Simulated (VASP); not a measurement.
Output of a VASP run:

**OSZICAR**
```
       N       E                     dE             d eps       ncg     rms          rms(c)
DAV:   1     0.204037562353E+03    0.20404E+03   -0.15089E+04  9570   0.389E+02
DAV:   2    -0.231694602636E+02   -0.22721E+03   -0.21461E+03 11887   0.114E+02
DAV:   3    -0.351366653928E+02   -0.11967E+02   -0.11822E+02 11588   0.250E+01
DAV:   4    -0.352496635164E+02   -0.11300E+00   -0.11297E+00 11708   0.258E+00
DAV:   5    -0.352513536535E+02   -0.16901E-02   -0.16901E-02 11385   0.309E-01    0.123E+01
DAV:   6    -0.346052197586E+02    0.64613E+00   -0.26828E-01 10884   0.154E+00    0.759E+00
DAV:   7    -0.345056769278E+02    0.99543E-01   -0.24937E-01 11382   0.128E+00    0.201E+00
DAV:   8    -0.344950681267E+02    0.10609E-01   -0.43710E-02 10716   0.513E-01    0.566E-01
DAV:   9    -0.344947574778E+02    0.31065E-03   -0.21148E-03 11309   0.111E-01    0.260E-01
DAV:  10    -0.344946934334E+02    0.64044E-04   -0.30082E-04 10980   0.392E-02    0.192E-01
DAV:  11    -0.344946753449E+02    0.18089E-04   -0.35842E-05 11405   0.148E-02    0.258E-02
DAV:  12    -0.344946748751E+02    0.46975E-06   -0.23251E-06 11236   0.374E-03    0.141E-02
DAV:  13    -0.344946749381E+02   -0.63007E-07   -0.68888E-07 10997   0.196E-03
   1 F= -.34494675E+02 E0= -.34494675E+02  d E =-.916322E-17
 imaginary and real dielectric function
```

OUTCAR:
```
------------------------ aborting loop because EDIFF is reached ----------------------------------------
  FORCE on cell =-STRESS in cart. coord.  units (eV):
  Direction    XX          YY          ZZ          XY          YZ          ZX
  --------------------------------------------------------------------------------------
  Total       -0.0621265     -0.0802227      0.0636510      0.0000000     -0.0145847      0.0000000
  in kB       -0.5937461     -0.7666932      0.6083164      0.0000000     -0.1393867      0.0000000
  external PRESSURE =      -0.2507076 kB  Pullay stress =       0.0000000 kB
  volume of cell :      167.64
      direct lattice vectors                 reciprocal lattice vectors
     5.060445060  2.922321140 -0.001400653     0.098805539  0.171069382 -0.057349888
     5.060445060 -2.922321140  0.001400653     0.098805539 -0.171069382  0.057349888
     0.000000000 -1.899897852 -5.667218575     0.000000000 -0.000084560 -0.176425054
  FREE ENERGIE OF THE ION-ELECTRON SYSTEM (eV)
  ---------------------------------------------------
  free  energy   TOTEN  =       -34.4946749381 eV

  energy  without entropy=      -34.4946749381  energy(sigma->0) =      -34.49467494

 plasma frequency squared (from intraband transitions) (eV^2)
  --------------------------------------------------------------------------------------
       0.000       0.000       0.000
       0.000       0.000       0.000
       0.000       0.000       0.000

 plasma frequency squared (from interband transitions, int dw w eps(2)(w)) (eV^2)
  --------------------------------------------------------------------------------------
     329.662       0.000       0.000       0.000       0.000       0.000
       0.000       0.000     329.584       0.000      -0.013      -0.004
       0.000       0.000      -0.013       0.004     329.154       0.000
```
(Selected blocks of OUTCAR.)

File POSCAR:
```
AlCl3
1
    5.0604450598     2.9223211397    -0.0014006530
    5.0604450598    -2.9223211397     0.0014006530
    0.0000000000    -1.8998978522    -5.6672185754
Al Cl
2 6
Direct
  0.8336345895   0.8336345895   0.0000000000
  0.1663654105   0.1663654105   0.0000000000
  0.7801832451   0.2198167549   0.7665777034
  0.2198167549   0.7801832451   0.2334222966
  0.4249615992   0.9296313872   0.7684486554
  0.9296313872   0.4249615992   0.2315513446
  0.5750384008   0.0703686128   0.2315513446
  0.0703686128   0.5750384008   0.7684486554
```

### Question
Reconstruct the remaining input files.

### Answer
This is not unique; one that fits is the input of the run itself, LDA (Ceperley-Alder, Perdew-Zunger), plane waves, VASP's LDA PAW potentials (set 64).

INCAR:
```
ALGO  =  Normal
CSHIFT  =  0.1
EDIFF  =  1E-7
ENCUT  =  400
ISMEAR  =  0
LASPH  =  T
LCHARG  =  F
LOPTICS  =  T
LREAL  =  F
LWAVE  =  F
NBANDS  =  87
NEDOS  =  1001
NELM  =  100
PREC  =  Accurate
SIGMA  =  0.01
SYSTEM  =  AlCl3
```

File KPOINTS:
```
K-points
0
Gamma
6 6 5
```

POTCAR, in this order: Al Cl (LDA.64 set). Program: vasp_std.

The compound is AlCl3 in the sg12 structure. It was relaxed first, which changed the volume by -5 %.
